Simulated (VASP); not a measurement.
These are PBEsol GGA, VASP's PBE PAW potentials (set 64) (plane waves; VASP) values and carry that method's errors.

VASP ran on this input.

**KPOINTS**
```
K-points
0
G
 7 7 7
0 0 0
```

**POSCAR**
```
V3Si
1
    4.5282500666    -0.0000000000     0.0000000000
   -0.0000000000     4.5282500666    -0.0000000000
    0.0000000000    -0.0000000000     4.5282500666
V Si
6 2
Direct
  0.2500000000   0.0000000000   0.5000000000
  0.5000000000   0.2500000000   0.0000000000
  0.5000000000   0.7500000000   0.0000000000
  0.7500000000   0.0000000000   0.5000000000
  0.0000000000   0.5000000000   0.7500000000
  0.0000000000   0.5000000000   0.2500000000
  0.5000000000   0.5000000000   0.5000000000
  0.0000000000   0.0000000000   0.0000000000
```

### INCAR
```
ALGO=Normal
EDIFF=1E-6
EDIFFG=-0.02
ENCUT=500
GGA=PS
IBRION=2
ISIF=3
ISMEAR=1
LASPH=.True.
LCHARG=.False.
LMAXMIX=4
LREAL=.False.
LWAVE=.False.
NELM=100
NSW=40
PREC=Accurate
PSTRESS=200
SIGMA=0.1
SYSTEM=V3Si
```

POTCAR, in this order: V_sv Si (PBE.64 set). Program: vasp_std.

What VASP printed:

File OUTCAR:
```
 ion  position               nearest neighbor table
   1  0.250  0.000  0.500-   4 2.26   4 2.26   8 2.53   8 2.53   7 2.53   7 2.53   3 2.77   3 2.77
                             2 2.77   2 2.77   5 2.77   6 2.77   6 2.77   5 2.77
   2  0.500  0.250  0.000-   3 2.26   3 2.26   8 2.53   7 2.53   7 2.53   8 2.53   4 2.77   1 2.77
                             4 2.77   1 2.77   6 2.77   5 2.77   6 2.77   5 2.77
   3  0.500  0.750  0.000-   2 2.26   2 2.26   8 2.53   7 2.53   7 2.53   8 2.53   4 2.77   1 2.77
                             4 2.77   1 2.77   6 2.77   5 2.77   6 2.77   5 2.77
   4  0.750  0.000  0.500-   1 2.26   1 2.26   8 2.53   8 2.53   7 2.53   7 2.53   3 2.77   2 2.77
                             3 2.77   2 2.77   5 2.77   6 2.77   6 2.77   5 2.77
   5  0.000  0.500  0.750-   6 2.26   6 2.26   8 2.53   7 2.53   8 2.53   7 2.53   3 2.77   4 2.77
                             1 2.77   4 2.77   1 2.77   2 2.77   3 2.77   2 2.77
   6  0.000  0.500  0.250-   5 2.26   5 2.26   8 2.53   7 2.53   8 2.53   7 2.53   3 2.77   4 2.77
                             1 2.77   4 2.77   1 2.77   2 2.77   3 2.77   2 2.77
   7  0.500  0.500  0.500-   1 2.53   2 2.53   3 2.53   4 2.53   5 2.53   6 2.53   2 2.53   3 2.53
                             1 2.53   4 2.53   5 2.53   6 2.53
   8  0.000  0.000  0.000-   1 2.53   2 2.53   3 2.53   4 2.53   5 2.53   6 2.53   1 2.53   4 2.53
                             5 2.53   6 2.53   2 2.53   3 2.53
  LATTYP: Found a simple cubic cell.
 ALAT       =     4.5282500666
 Subroutine PRICEL returns:
 Original cell was already a primitive cell.
 Subroutine GETGRP returns: Found 48 space group operations
The static configuration has the point symmetry T_h .
 The point group associated with its full space group is O_h .
The dynamic configuration has the point symmetry T_h .
 Subroutine INISYM returns: Found 48 space group operations
 Subroutine IBZKPT returns following result:
 Found     20 irreducible k-points:

 Following reciprocal coordinates:
            Coordinates               Weight
  0.000000  0.000000  0.000000      1.000000
  0.142857  0.000000  0.000000      6.000000
  0.285714  0.000000  0.000000      6.000000
  0.428571  0.000000  0.000000      6.000000
  0.142857  0.142857  0.000000     12.000000
  0.285714  0.142857  0.000000     24.000000
  0.428571  0.142857  0.000000     24.000000
  0.285714  0.285714  0.000000     12.000000
  0.428571  0.285714  0.000000     24.000000
...
```

File OSZICAR:
```
       N       E                     dE             d eps       ncg     rms          rms(c)
DAV:   1     0.134921418073E+04    0.13492E+04   -0.48814E+04  2064   0.188E+03
DAV:   2     0.631690522742E+01   -0.13429E+04   -0.13226E+04  2040   0.651E+02
DAV:   3    -0.800621605196E+02   -0.86379E+02   -0.84174E+02  2589   0.176E+02
DAV:   4    -0.826339379020E+02   -0.25718E+01   -0.25358E+01  2528   0.287E+01
DAV:   5    -0.826804508997E+02   -0.46513E-01   -0.46374E-01  2480   0.395E+00    0.626E+01
DAV:   6    -0.733139243903E+02    0.93665E+01   -0.68192E+01  2281   0.511E+01    0.951E+00
DAV:   7    -0.730380596564E+02    0.27586E+00   -0.24033E+00  2413   0.100E+01    0.808E+00
DAV:   8    -0.729495881275E+02    0.88472E-01   -0.31740E-01  2383   0.210E+00    0.668E-01
DAV:   9    -0.729462173408E+02    0.33708E-02   -0.15906E-02  2592   0.591E-01    0.496E-01
DAV:  10    -0.729455457856E+02    0.67156E-03   -0.26849E-03  2584   0.355E-01    0.134E-01
DAV:  11    -0.729455526841E+02   -0.68985E-05   -0.89365E-05  2520   0.585E-02    0.449E-02
DAV:  12    -0.729455432971E+02    0.93870E-05   -0.41267E-06  1941   0.132E-02    0.197E-02
DAV:  13    -0.729455447323E+02   -0.14353E-05   -0.10945E-06  1525   0.463E-03    0.406E-03
DAV:  14    -0.729455446023E+02    0.13003E-06   -0.15378E-07  1346   0.200E-03
   1 F= -.61354819E+02 E0= -.61353219E+02  d E =-.613548E+02
       N       E                     dE             d eps       ncg     rms          rms(c)
DAV:   1    -0.729211538673E+02    0.24391E-01   -0.38793E-01  2085   0.542E+00    0.161E+00
DAV:   2    -0.729052525694E+02    0.15901E-01   -0.11874E-01  2160   0.227E+00    0.319E-01
DAV:   3    -0.729046610020E+02    0.59157E-03   -0.26588E-03  2256   0.306E-01    0.149E-01
DAV:   4    -0.729044857907E+02    0.17521E-03   -0.15274E-03  2259   0.128E-01    0.371E-02
DAV:   5    -0.729044584859E+02    0.27305E-04   -0.13629E-04  2495   0.538E-02    0.338E-02
DAV:   6    -0.729044577822E+02    0.70369E-06   -0.10237E-05  1941   0.209E-02    0.720E-03
DAV:   7    -0.729044565092E+02    0.12730E-05   -0.84022E-06  1920   0.101E-02    0.187E-03
DAV:   8    -0.729044562433E+02    0.26592E-06   -0.27947E-07  1245   0.401E-03
   2 F= -.61354458E+02 E0= -.61352870E+02  d E =0.361620E-03
       N       E                     dE             d eps       ncg     rms          rms(c)
DAV:   1    -0.729403251311E+02   -0.35869E-01   -0.17978E-01  2087   0.369E+00    0.109E+00
DAV:   2    -0.729329660429E+02    0.73591E-02   -0.55898E-02  2126   0.155E+00    0.217E-01
DAV:   3    -0.729326794732E+02    0.28657E-03   -0.13001E-03  2218   0.212E-01    0.997E-02
DAV:   4    -0.729325976572E+02    0.81816E-04   -0.70900E-04  2197   0.869E-02    0.253E-02
DAV:   5    -0.729325838133E+02    0.13844E-04   -0.63802E-05  2389   0.373E-02    0.226E-02
DAV:   6    -0.729325828199E+02    0.99339E-06   -0.47842E-06  1784   0.147E-02
   3 F= -.61354928E+02 E0= -.61353331E+02  d E =-.108915E-03
```

### OUTCAR
```
------------------------ aborting loop because EDIFF is reached ----------------------------------------
  FORCE on cell =-STRESS in cart. coord.  units (eV):
  Direction    XX          YY          ZZ          XY          YZ          ZX
  --------------------------------------------------------------------------------------
  Total       11.6123542     11.6123542     11.6123542      0.0000000     -0.0000000      0.0000000
  in kB      200.5994204    200.5994204    200.5994204      0.0000000     -0.0000000      0.0000000
  external PRESSURE =       0.5994204 kB  Pullay stress =     200.0000000 kB
  volume of cell :       92.75
      direct lattice vectors                 reciprocal lattice vectors
     4.526547278 -0.000000000 -0.000000000     0.220918934 -0.000000000 -0.000000000
     0.000000000  4.526547278 -0.000000000     0.000000000  0.220918934  0.000000000
     0.000000000 -0.000000000  4.526547278     0.000000000  0.000000000  0.220918934
  FREE ENERGIE OF THE ION-ELECTRON SYSTEM (eV)
  ---------------------------------------------------
  free  energy   TOTEN  =       -72.9325828199 eV

  energy  without entropy=      -72.9277906365  energy(sigma->0) =      -72.93098543
  enthalpy is  TOTEN    =       -61.3549280409 eV   P V=       11.5776547790

 reached required accuracy - stopping structural energy minimisation
```
(Selected blocks of OUTCAR.)

### CONTCAR
```
V3Si
   1.00000000000000
     4.5265472784381204   -0.0000000000000000   -0.0000000000000000
     0.0000000000000000    4.5265472784381204   -0.0000000000000000
     0.0000000000000000   -0.0000000000000000    4.5265472784381204
  V               Si
     6     2
Direct
     0.2500000000000000    0.0000000000000000    0.5000000000000000
     0.5000000000000000    0.2500000000000000    0.0000000000000000
     0.5000000000000000    0.7500000000000000    0.0000000000000000
     0.7500000000000000    0.0000000000000000    0.5000000000000000
     0.0000000000000000    0.5000000000000000    0.7500000000000000
     0.0000000000000000    0.5000000000000000    0.2500000000000000
     0.5000000000000000    0.5000000000000000    0.5000000000000000
     0.0000000000000000    0.0000000000000000    0.0000000000000000
```

The compound is V3Si in the A15 structure. This run relaxes it under an external pressure of 20 GPa. Symmetry was kept, so distortions that lower it aren't found. The run is not spin-polarised, so no magnetic state was tried.
